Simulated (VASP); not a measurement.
# ThSb (P-6m2) in VASP: notebook

The runs below take ThSb through single point, relaxation of shape and atoms at fixed volume, with PBEsol.

All numbers are computed with VASP 6.6.1; they aren't measurements. Logs are shortened: lines on timing, memory, paths and dates and some standing lists are left out, and cuts for length are marked.

### 1 Starting point

Symmetry: P-6m2, No. 187, hexagonal system. The conventional cell has a = 4.380 Å, b = 4.380 Å, c = 4.274 Å, α = 90.00°, β = 90.00°, γ = 120.00°. Th (site symmetry -6m2) has 6 Sb at 3.31 Å as nearest neighbours. Around Sb (site symmetry -6m2) lie 6 Th at 3.31 Å.

The cell comes from a database or a generator and needn't be the stable form of this composition.

### 2 Single point, PBEsol

File INCAR:

```
PREC = Accurate
ENCUT = 520
EDIFF = 1E-6
ISMEAR = 0
SIGMA = 0.05
LREAL = False
LASPH = True
NELM = 100
ALGO = Fast
ISIF = 2
LWAVE = False
LCHARG = False
GGA = PS
NBANDS = 16
```

File KPOINTS:

```
regular mesh
0
Gamma
  6 6 4
```

File POSCAR:

```
ThSb
1.0
    4.3795500330      0.0000000000      0.0000000000
   -2.1897750165      3.7928015857      0.0000000000
    0.0000000000      0.0000000000      4.2742238512
Th Sb
1 1
Direct
    0.0000000000      0.0000000000      0.0000000000
    0.6666666667      0.3333333333      0.5000000000
```

Potentials or basis: VASP PAW PBE potentials, release 64 (Th, Sb).

On the command line:

```console
$ cat potpaw_PBE.64/Th/POTCAR potpaw_PBE.64/Sb/POTCAR > POTCAR
$ mpirun -np 1 vasp_std > vasp.out
```

OUTCAR:

```text
PREC = Accurate
   ENCUT = 520
   EDIFF = 1E-6
   ISMEAR = 0
   LREAL = False
   LASPH = True
   NELM = 100
   ISIF = 2
   GGA = PS

 ion  position               nearest neighbor table
   1  0.000  0.000  0.000-   2 3.31   2 3.31   2 3.31   2 3.31   2 3.31   2 3.31
   2  0.667  0.333  0.500-   1 3.31   1 3.31   1 3.31   1 3.31   1 3.31   1 3.31

  LATTYP: Found a hexagonal cell.
 ALAT       =     4.3795500330
 C/A-ratio  =     0.9759504559

  Lattice vectors:

 A1 = (   4.3795500330,   0.0000000000,   0.0000000000)
 A2 = (  -2.1897750165,   3.7928015857,   0.0000000000)
 A3 = (   0.0000000000,   0.0000000000,   4.2742238512)

Analysis of symmetry for initial positions (statically):
=====================================================================
 Subroutine PRICEL returns:
 Original cell was already a primitive cell.

 Routine SETGRP: Setting up the symmetry group for a
 hexagonal supercell.

 Subroutine GETGRP returns: Found 12 space group operations
 (whereof 12 operations were pure point group operations)
 out of a pool of 24 trial point group operations.

The static configuration has the point symmetry D_3h.

Analysis of symmetry for dynamics (positions and initial velocities):
=====================================================================
 Subroutine PRICEL returns:
 Original cell was already a primitive cell.

 Routine SETGRP: Setting up the symmetry group for a
 hexagonal supercell.

 Subroutine GETGRP returns: Found 12 space group operations
 (whereof 12 operations were pure point group operations)
 out of a pool of 24 trial point group operations.

The dynamic configuration has the point symmetry D_3h.

 Subroutine INISYM returns: Found 12 space group operations
 (whereof 12 operations are pure point group operations),
 and found     1 'primitive' translations

----------------------------------------------------------------------------------------

                                     Primitive cell

  volume of cell :      70.9981

  direct lattice vectors                    reciprocal lattice vectors
     4.379550033  0.000000000  0.000000000     0.228333960  0.131828673  0.000000000
    -2.189775017  3.792801586  0.000000000     0.000000000  0.263657346  0.000000000
     0.000000000  0.000000000  4.274223851     0.000000000  0.000000000  0.233960605

  length of vectors
     4.379550033  4.379550033  4.274223851     0.263657346  0.263657346  0.233960605

  position of ions in fractional coordinates (direct lattice)
     0.000000000  0.000000000  0.000000000
     0.666666667  0.333333333  0.500000000

  ion indices of the primitive-cell ions
   primitive index   ion index
                 1           1
                 2           2

----------------------------------------------------------------------------------------

 KPOINTS: regular mesh

Automatic generation of k-mesh.
 Grid dimensions read from file:
 generate k-points for:    6    6    4

 Generating k-lattice:

  Cartesian coordinates                     Fractional coordinates (reciprocal lattice)
     0.038055660  0.021971446  0.000000000     0.166666667  0.000000000  0.000000000
     0.000000000  0.043942891  0.000000000     0.000000000  0.166666667  0.000000000
     0.000000000  0.000000000  0.058490151     0.000000000  0.000000000  0.250000000

  Length of vectors
     0.043942891  0.043942891  0.058490151

  Shift w.r.t. Gamma in fractional coordinates (k-lattice)
     0.000000000  0.000000000  0.000000000

 Subroutine IBZKPT returns following result:
 ===========================================

 Found     21 irreducible k-points:

 Following reciprocal coordinates:
            Coordinates               Weight
  0.000000  0.000000  0.000000      1.000000
  0.166667  0.000000  0.000000      6.000000
  0.333333  0.000000  0.000000      6.000000
  0.500000  0.000000  0.000000      3.000000
  0.166667  0.166667  0.000000      6.000000
  0.333333  0.166667  0.000000     12.000000
[... 13 lines left out ...]
  0.333333  0.166667  0.500000     12.000000
  0.333333  0.333333  0.500000      2.000000
   k-points           NKPTS =     21   k-points in BZ     NKDIM =     21   number of bands    NBANDS=     16
   number of dos      NEDOS =    301   number of ions     NIONS =      2
   total plane-waves  NPLWV =  41472
   dimension x,y,z NGX =    36 NGY =   36 NGZ =   32
   dimension x,y,z NGXF=    72 NGYF=   72 NGZF=   64
   ions per type =               1   1
   NGX,Y,Z   is equivalent  to a cutoff of  13.67, 13.67, 12.45 a.u.
   NGXF,Y,Z  is equivalent  to a cutoff of  27.33, 27.33, 24.89 a.u.
 SYSTEM =  unknown system
   PREC   = accura    normal or accurate (medium, high low for compatibility)
   ISTART =      0    job   : 0-new  1-cont  2-samecut
   ICHARG =      2    charge: 1-file 2-atom 10-const
   ISPIN  =      1    spin polarized calculation?
   LNONCOLLINEAR =      F non collinear calculations
   LSORBIT =      F    spin-orbit coupling
   LASPH  =      T    aspherical Exc in radial PAW
   ENCUT  =  520.0 eV  38.22 Ry    6.18 a.u.   8.14  8.14  7.95*2*pi/ulx,y,z
   NELM   =    100;   NELMIN=  2; NELMDL= -5     # of ELM steps
   EDIFF  = 0.1E-05   stopping-criterion for ELM
[... 8 lines left out ...]
   TEBEG  =    0.0;   TEEND  =   0.0 temperature during run
   PSTRESS=    0.0 pullay stress
   NELECT =      17.0000    total number of electrons
   NUPDOWN=      -1.0000    fix difference up-down
   EMIN   =  10.00;   EMAX   =-10.00  energy-range for DOS
   EFERMI =   0.00;   METHOD = LEGACY
   ISMEAR =     0;   SIGMA  =   0.05  broadening in eV -4-tet -1-fermi 0-gaus
   EFERMI_NEDOS =   21; number of points for ismear=-14 and -15
   IALGO  =     68    algorithm
   IMIX   =      4    mixing-type and parameters
     AMIX     =   0.40;   BMIX     =  1.00
     AMIX_MAG =   1.60;   BMIX_MAG =  1.00
  volume/ion in A,a.u.               =      35.50       239.56
  Fermi-wavevector in a.u.,A,eV,Ry     =   1.016581  1.921060 14.060775  1.033438
  Thomas-Fermi vector in A             =   2.149933
   LORBIT       =      0    0 simple, 1 ext, 2 COOP (PROOUT), +10 PAW based schemes
   GGA     = PS    functional components
   LHFCALC =     F    Hartree Fock is set to
   AEXX    =    0.0000 exact exchange contribution
   IVDW    =     0    specifies the selected vdW correction
   LEPSILON=     F    determine dielectric tensor
   LRPA    =     F    only Hartree local field effects (RPA)
 non-spin polarized calculation
 RMM-DIIS sequential band-by-band and
 Gauss-broadening in eV      SIGMA  =   0.05
  energy-cutoff  :      520.00
  volume of cell :       71.00
 maximum number of plane-waves:      1932
 NGX is ok and might be reduce to    36
   NGX = 17   NGY = 17   NGZ = 15

 number of electron      17.0000001 magnetization

 Free energy of the ion-electron system (eV)
  ---------------------------------------------------
  ext. energy  EPLUGINS =         0.00000000
  ---------------------------------------------------
  free energy    TOTEN  =       -13.93041753 eV

  energy without entropy =      -13.92619967  energy(sigma->0) =      -13.92830860

 E-fermi :   6.0619     XC(G=0):  -9.7654

 val. band max:        6.0568777756   @ k =   0.1667   0.0000   0.5000
 cond. band min:       6.1048143445   @ k =   0.1667   0.0000   0.2500
 fundamental gap:      0.0479365689
 Fermi energy:         6.0619060674

 k-point     1 :       0.0000    0.0000    0.0000
  band No.  band energies     occupation
      1     -34.2780      2.00000
      2     -11.9625      2.00000
      3     -11.9625      2.00000
      4     -11.9330      2.00000
      5      -3.6657      2.00000
      6       4.7195      2.00000
[... 8 lines left out ...]
     15       8.7984      0.00000
     16       8.8126      0.00000

 k-point     2 :       0.1667    0.0000    0.0000
  band No.  band energies     occupation
      1     -34.2753      2.00000
      2     -12.0559      2.00000
      3     -11.9825      2.00000
      4     -11.9192      2.00000
      5      -3.3971      2.00000
      6       3.8355      2.00000
[... 8 lines left out ...]
     15       8.2591      0.00000
     16       8.6937      0.00000

 k-point     3 :       0.3333    0.0000    0.0000
  band No.  band energies     occupation
      1     -34.2701      2.00000
      2     -12.2330      2.00000
      3     -12.0221      2.00000
      4     -11.8915      2.00000
      5      -2.8088      2.00000
      6       2.7240      2.00000
[... 8 lines left out ...]
     15       8.0601      0.00000
     16       8.4658      0.00000

 k-point     4 :       0.5000    0.0000    0.0000
  band No.  band energies     occupation
      1     -34.2674      2.00000
      2     -12.3173      2.00000
      3     -12.0417      2.00000
      4     -11.8775      2.00000
      5      -2.4728      2.00000
      6       2.2448      2.00000
[... 8 lines left out ...]
     15       8.0063      0.00000
     16       8.3386      0.00000

 k-point     5 :       0.1667    0.1667    0.0000
  band No.  band energies     occupation
      1     -34.2714      2.00000
      2     -12.1736      2.00000
      3     -12.0295      2.00000
      4     -11.8985      2.00000
      5      -2.9629      2.00000
      6       3.0687      2.00000
[... 8 lines left out ...]
     15       8.0995      0.00000
     16       8.4439      0.00000

 k-point     6 :       0.3333    0.1667    0.0000
  band No.  band energies     occupation
      1     -34.2674      2.00000
      2     -12.2751      2.00000
      3     -12.0874      2.00000
      4     -11.8775      2.00000
      5      -2.4692      2.00000
      6       2.4772      2.00000
[... 8 lines left out ...]
     15       8.0063      0.00000
     16       8.1950      0.00000
[... 210 lines left out ...]
 k-point    18 :       0.5000    0.0000    0.5000
  band No.  band energies     occupation
      1     -34.2601      2.00000
      2     -12.2410      2.00000
      3     -12.1633      2.00000
      4     -12.0013      2.00000
      5      -2.5439      2.00000
      6       2.9582      2.00000
[... 8 lines left out ...]
     15       7.9145      0.00000
     16       7.9601      0.00000

 k-point    19 :       0.1667    0.1667    0.5000
  band No.  band energies     occupation
      1     -34.2640      2.00000
      2     -12.2081      2.00000
      3     -12.1144      2.00000
      4     -11.9910      2.00000
      5      -2.4387      2.00000
      6       2.5256      2.00000
[... 8 lines left out ...]
     15       7.8708      0.00000
     16       7.9702      0.00000

 k-point    20 :       0.3333    0.1667    0.5000
  band No.  band energies     occupation
      1     -34.2601      2.00000
      2     -12.2029      2.00000
      3     -12.1634      2.00000
      4     -12.0419      2.00000
      5      -2.5293      2.00000
      6       3.0932      2.00000
[... 8 lines left out ...]
     15       7.8592      0.00000
     16       7.9875      0.00000

 k-point    21 :       0.3333    0.3333    0.5000
  band No.  band energies     occupation
      1     -34.2588      2.00000
      2     -12.1674      2.00000
      3     -12.1484      2.00000
      4     -12.1254      2.00000
      5      -2.5446      2.00000
      6       2.6786      2.00000
[... 8 lines left out ...]
     15       7.8639      0.00000
     16       8.0081      0.00000

------------------------ aborting loop because EDIFF is reached ----------------------------------------

  FORCE on cell =-STRESS in cart. coord.  units (eV):
  Direction    XX          YY          ZZ          XY          YZ          ZX
  --------------------------------------------------------------------------------------
  -------------------------------------------------------------------------------------
  Total       -3.1417282     -3.1417282     -3.9266622      0.0000000     -0.0000000      0.0000000
  in kB      -70.8977274    -70.8977274    -88.6109193      0.0000000     -0.0000000      0.0000000
  external PRESSURE =     -76.8021247 kB  Pullay stress =       0.0000000 kB

 VOLUME and BASIS-vectors are now :
 -----------------------------------------------------------------------------
  energy-cutoff  :      520.00
  volume of cell :       71.00
      direct lattice vectors                 reciprocal lattice vectors
     4.379550033  0.000000000  0.000000000     0.228333960  0.131828673  0.000000000
    -2.189775017  3.792801586  0.000000000     0.000000000  0.263657346  0.000000000
     0.000000000  0.000000000  4.274223851     0.000000000  0.000000000  0.233960605

 POSITION                                       TOTAL-FORCE (eV/Angst)
 -----------------------------------------------------------------------------------
      0.00000      0.00000      0.00000        -0.000000      0.000000      0.000000
      2.18978      1.26427      2.13711         0.000000      0.000000      0.000000
 -----------------------------------------------------------------------------------
    total drift:                               -0.000000      0.000000     -0.000000

  FREE ENERGIE OF THE ION-ELECTRON SYSTEM (eV)
  ---------------------------------------------------
  free  energy   TOTEN  =       -13.9304175336 eV

  energy  without entropy=      -13.9261996681  energy(sigma->0) =      -13.92830860
```

Wall time 75 s (1 thread of Intel Xeon Platinum 8259CL at 2.50GHz (Skylake/Cascade Lake), shared host); peak memory 0.22 GiB.

What came out:

```yaml
Free_energy: -13.9304 eV
Pressure: -7.7 GPa
Band_gap_on_the_k_mesh: none (metal or under the smearing width)
```

Levels at points of the mesh, in eV from the Fermi level:
```tsv
k point	band 6	band 7	band 8	band 9	band 10	band 11	band 12	band 13
(0.00, 0.00, 0.00)	-1.34	-1.34	-1.19	-0.53	0.58	1.36	1.36	1.50
(0.50, 0.00, 0.00)	-3.82	-1.71	-0.84	-0.77	1.16	1.35	1.42	1.71
(0.00, 0.00, 0.50)	-4.58	-1.03	-1.03	0.71	0.71	0.91	1.27	1.37
(0.50, 0.00, 0.50)	-3.10	-2.42	-1.99	0.46	1.23	1.36	1.72	1.75
```

Caveat: the k mesh is coarse (spacing up to 0.37 Å⁻¹), so the values aren't converged; the PAW data sets were made with another functional, which shifts forces and pressure a little; spin-orbit coupling is left out, which moves the levels of the heavy elements.

### 3 Single point, PBEsol

This run uses another cell than the first one, of 31.31 Å³/atom, 0.882 times its volume.

File INCAR:

```
  ALGO = Normal
  EDIFF = 1E-6
  ENCUT = 520
  GGA = PS
  ISIF = 2
  ISMEAR = 0
  LASPH = True
  LCHARG = False
  LREAL = False
  LWAVE = False
  NBANDS = 16
  NELM = 100
  PREC = Accurate
  SIGMA = 0.05
```

File KPOINTS:

```
k-points
0
Gamma
  8 8 8
```

File POSCAR:

```
ThSb
1.0
    4.1803888452      0.0000000000      0.0000000000
   -2.0901944226      3.6203229376      0.0000000000
    0.0000000000      0.0000000000      4.1375575810
Th Sb
1 1
Direct
    0.0000000000      0.0000000000      0.0000000000
    0.6666666667      0.3333333333      0.5000000000
```

Potentials or basis: VASP PAW PBE potentials, release 64 (Th, Sb).

On the command line:

```console
$ cat potpaw_PBE.64/Th/POTCAR potpaw_PBE.64/Sb/POTCAR > POTCAR
$ mpirun -np 1 vasp_std > vasp.out
```

Run time: 43 s. Hardware: 1 thread of Intel Xeon Platinum 8259CL at 2.50GHz (Skylake/Cascade Lake), shared host; peak memory 0.22 GiB.

The run converged. Its results:

```yaml
Free_energy: -14.1748 eV
Pressure: 0.0 GPa
Band_gap_on_the_k_mesh: none (metal or under the smearing width)
```

Stress tensor (GPa, compression positive):
```
0.02 0.00 0.00
0.00 0.02 0.00
0.00 0.00 0.09
```

Levels at points of the mesh, in eV from the Fermi level:
| k point | band 4 | band 5 | band 6 | band 7 | band 8 | band 9 | band 10 | band 11 | band 12 | band 13 |
| --- | --- | --- | --- | --- | --- | --- | --- | --- | --- | --- |
| (0.00, 0.00, 0.00) | -17.57 | -10.08 | -1.39 | -1.33 | -1.33 | -0.39 | 0.78 | 1.71 | 1.71 | 1.90 |
| (0.50, 0.00, 0.00) | -17.50 | -8.50 | -4.02 | -1.88 | -0.99 | -0.59 | 1.46 | 1.70 | 1.70 | 2.15 |
| (0.00, 0.00, 0.50) | -17.52 | -8.19 | -4.88 | -0.95 | -0.95 | 0.83 | 0.83 | 1.09 | 1.58 | 1.67 |
| (0.50, 0.00, 0.50) | -17.63 | -8.76 | -3.26 | -2.51 | -2.08 | 0.75 | 1.53 | 1.72 | 2.19 | 2.19 |

Caveat: the PAW data sets were made with another functional, which shifts forces and pressure a little; spin-orbit coupling is left out, which moves the levels of the heavy elements.

(Part 1 of 2 ends here.)
